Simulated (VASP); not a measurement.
All values below come from PBEsol GGA, VASP's PBE PAW potentials (set 64) (plane waves; VASP).

VASP input:

INCAR:
```
ALGO=Normal
EDIFF=1E-7
ENCUT=400
GGA=PS
ICHARG=11
ISMEAR=0
LASPH=.TRUE.
LCHARG=.FALSE.
LMAXMIX=4
LORBIT=11
LREAL=.FALSE.
LWAVE=.FALSE.
NELM=100
PREC=Accurate
SIGMA=0.05
SYSTEM=BeCd3Se4
```

POSCAR:
```
BeCd3Se4
1
    0.0000000000     2.9139357439     2.9139357439
    2.9139357439     0.0000000000     2.9139357439
   11.8091802777    11.8091802777    -0.1534373022
Cd Se Be
3 4 1
Direct
  0.0254337278   0.0254337278   0.9809247041
  0.0034850094   0.0034850094   0.2473862430
  0.9823286161   0.9823286161   0.5132535379
  0.2560386486   0.2560386486   0.0579710135
  0.2348337934   0.2348337934   0.3238746550
  0.2153752057   0.2153752057   0.5884685958
  0.2797333865   0.2797333865   0.7901999601
  0.0027716124   0.0027716124   0.7479212907
```

File KPOINTS:
```
k-points along high-symmetry lines
12
Line-mode
Reciprocal
  0.000000   0.000000   0.000000 ! GAMMA
  0.000000   0.000000  -0.500000 ! T

  0.000000   0.000000  -0.500000 ! T
 -0.328125   0.328125  -0.500000 ! H_2

 -0.343750   0.328125  -0.187500 ! H_0
  0.000000   0.500000   0.500000 ! L

  0.000000   0.500000   0.500000 ! L
  0.000000   0.000000   0.000000 ! GAMMA

  0.000000   0.000000   0.000000 ! GAMMA
 -0.335937   0.335938   0.000000 ! S_0

 -0.335938   0.328125  -0.343750 ! S_2
 -0.500000   0.000000  -1.000000 ! F

 -0.500000   0.000000  -1.000000 ! F
  0.000000   0.000000   0.000000 ! GAMMA
```

POTCAR, in this order: Cd Se Be (PBE.64 set). Program: vasp_std. Read from the step before: CHGCAR.

Output

OUTCAR:
```
 ion  position               nearest neighbor table
   1  0.025  0.025  0.981-   4 2.60   4 2.60   4 2.60   7 2.62
   2  0.003  0.003  0.247-   4 2.60   5 2.60   5 2.60   5 2.60
   3  0.982  0.982  0.513-   6 2.59   6 2.59   6 2.59   5 2.60
   4  0.256  0.256  0.058-   2 2.60   1 2.60   1 2.60   1 2.60
   5  0.235  0.235  0.324-   3 2.60   2 2.60   2 2.60   2 2.60
   6  0.215  0.215  0.588-   8 2.19   3 2.59   3 2.59   3 2.59
   7  0.280  0.280  0.790-   8 2.45   8 2.45   8 2.45   1 2.62
   8  0.003  0.003  0.748-   6 2.19   7 2.45   7 2.45   7 2.45
  LATTYP: Found a trigonal (rhomboedric) cell.
 ALAT       =    13.9293505044
 COS(alpha) =     0.9562378946
 Subroutine PRICEL returns:
 Original cell was already a primitive cell.
 Subroutine GETGRP returns: Found  6 space group operations
The static configuration has the point symmetry C_3v.
The dynamic configuration has the point symmetry C_3v.
 Subroutine INISYM returns: Found  6 space group operations
   k-points           NKPTS =     84   k-points in BZ     NKDIM =     84   number of bands    NBANDS=     37
   number of dos      NEDOS =    301   number of ions     NIONS =      8
   total plane-waves  NPLWV =  87808
   dimension x,y,z NGX =    28 NGY =   28 NGZ =  112
   dimension x,y,z NGXF=    56 NGYF=   56 NGZF=  224
   ions per type =               3   4   1
   PREC   = accura    normal or accurate (medium, high low for compatibility)
   ISTART =      0    job   : 0-new  1-cont  2-samecut
   ICHARG =     11    charge: 1-file 2-atom 10-const
   ISPIN  =      1    spin polarized calculation?
   LNONCOLLINEAR =      F non collinear calculations
   LSORBIT =      F    spin-orbit coupling
   INIWAV =      1    electr: 0-lowe 1-rand  2-diag
   ENCUT  =  400.0 eV  29.40 Ry    5.42 a.u.   6.72  6.72 27.24*2*pi/ulx,y,z
   NELM   =    100;   NELMIN=  2; NELMDL= -5     # of ELM steps
   EDIFF  = 0.1E-06   stopping-criterion for ELM
   LREAL  =      F    real-space projection
   NLSPLINE    = F    spline interpolate recip. space projectors
   LMAXMIX     =    4 max onsite mixed and CHGCAR
   VOSKOWN=      0    Vosko Wilk Nusair interpolation
   EDIFFG = 0.1E-05   stopping-criterion for IOM
   NSW    =      0    number of steps for IOM
   NBLOCK =      1;   KBLOCK =      1    inner block; outer block
   IBRION =     -1    ionic relax: 0-MD 1-quasi-New 2-CG
   NFREE  =      0    steps in history (QN), initial steepest desc. (CG)
   ISIF   =      2    stress and relaxation
   ISYM   =      2    0-nonsym 1-usesym 2-fastsym
   TEIN   =    0.0    initial temperature
   TEBEG  =    0.0;   TEEND  =   0.0 temperature during run
   SMASS  =  -3.00    Nose mass-parameter (am)
   PSTRESS=    0.0 pullay stress
   NELECT =      62.0000    total number of electrons
   EFERMI =   0.00;   METHOD = LEGACY
   ISMEAR =     0;   SIGMA  =   0.05  broadening in eV -4-tet -1-fermi 0-gaus
   IALGO  =     38    algorithm
   LDIAG  =      T    sub-space diagonalisation (order eigenvalues)
   IMIX   =      4    mixing-type and parameters
     AMIX     =   0.40;   BMIX     =  1.00
     AMIX_MAG =   1.60;   BMIX_MAG =  1.00
     AMIN     =   0.10
   GGA     = PS    functional components
   VOSKOWN =     0    Vosko Wilk Nusair interpolation
   LHFCALC =     F    Hartree Fock is set to
   LHFONE  =     F    Hartree Fock one center treatment
   AEXX    =    0.0000 exact exchange contribution
   IVDW    =     0    specifies the selected vdW correction
   LEPSILON=     F    determine dielectric tensor
   LRPA    =     F    only Hartree local field effects (RPA)
  energy-cutoff  :      400.00
  volume of cell :      201.85
      direct lattice vectors                 reciprocal lattice vectors
     0.000000000  2.913935744  2.913935744    -0.170481694  0.172696772  0.170481694
     2.913935744  0.000000000  2.913935744     0.172696772 -0.170481694  0.170481694
    11.809180278 11.809180278 -0.153437302     0.042066654  0.042066654 -0.042066654
 k-point     1 :   0.0000 0.0000 0.0000  plane waves:    3675
 k-point     2 :   0.0000 0.0000-0.0455  plane waves:    3687
 k-point     3 :   0.0000 0.0000-0.0909  plane waves:    3684
...
```

### OSZICAR
```
       N       E                     dE             d eps       ncg     rms          rms(c)
DAV:   1     0.360766656821E+03    0.36077E+03   -0.25332E+04  6216   0.122E+03
DAV:   2    -0.779373359954E+00   -0.36155E+03   -0.35268E+03  7253   0.318E+02
DAV:   3    -0.229723453176E+02   -0.22193E+02   -0.21935E+02  7371   0.778E+01
DAV:   4    -0.233046752146E+02   -0.33233E+00   -0.33146E+00  7300   0.860E+00
DAV:   5    -0.233098594335E+02   -0.51842E-02   -0.51831E-02  7418   0.909E-01
DAV:   6    -0.233099536142E+02   -0.94181E-04   -0.94170E-04  7387   0.107E-01
DAV:   7    -0.233099570697E+02   -0.34555E-05   -0.34555E-05  7474   0.154E-02
DAV:   8    -0.233099571627E+02   -0.93035E-07   -0.93032E-07  6095   0.219E-03
   1 F= -.23309957E+02 E0= -.23309957E+02  d E =-.256253E-11
```

File OUTCAR:
```
 val. band max:        1.4964770282   @ k =   0.0000   0.0000   0.0000

 cond. band min:       2.2773068390   @ k =   0.0000   0.0000   0.0000



 k-point     1 :       0.0000    0.0000    0.0000
  band No.  band energies     occupation
      1     -11.6858      2.00000
      2     -11.3127      2.00000
      3     -11.1776      2.00000
      4     -10.8996      2.00000
      5      -6.6808      2.00000
      6      -6.6808      2.00000
      7      -6.6477      2.00000
      8      -6.5732      2.00000
      9      -6.5732      2.00000
     10      -6.4956      2.00000
     11      -6.4945      2.00000
     12      -6.4945      2.00000
     13      -6.3192      2.00000
     14      -6.3192      2.00000
     15      -6.2180      2.00000
     16      -6.2180      2.00000
     17      -6.1621      2.00000
     18      -6.1621      2.00000
     19      -6.1177      2.00000
     20      -3.6014      2.00000
     21      -1.9084      2.00000
     22      -1.5575      2.00000
     23      -0.0712      2.00000
     24      -0.0712      2.00000
     25       0.9516      2.00000
     26       0.9517      2.00000
     27       1.0628      2.00000
     28       1.1152      2.00000
     29       1.1152      2.00000
     30       1.4965      2.00000
     31       1.4965      2.00000
     32       2.2773      0.00000
     33       3.7708      0.00000
     34       4.1541      0.00000
     35       4.2776      0.00000
     36       6.0151      0.00000
     37       6.0152      0.00000

 k-point     2 :       0.0000    0.0000   -0.0455
  band No.  band energies     occupation
      1     -11.6856      2.00000
      2     -11.3139      2.00000
      3     -11.1762      2.00000
      4     -10.9000      2.00000
      5      -6.6808      2.00000
      6      -6.6808      2.00000
      7      -6.6483      2.00000
      8      -6.5732      2.00000
      9      -6.5732      2.00000
     10      -6.4945      2.00000
     11      -6.4945      2.00000
     12      -6.4942      2.00000
...
```

The density is held fixed in this step, so its total energy and stress have no physical meaning.

The structure was generated: BeCd3Se4 was put into an ordered model structure (R3m), which need not be its known phase. It was relaxed first.
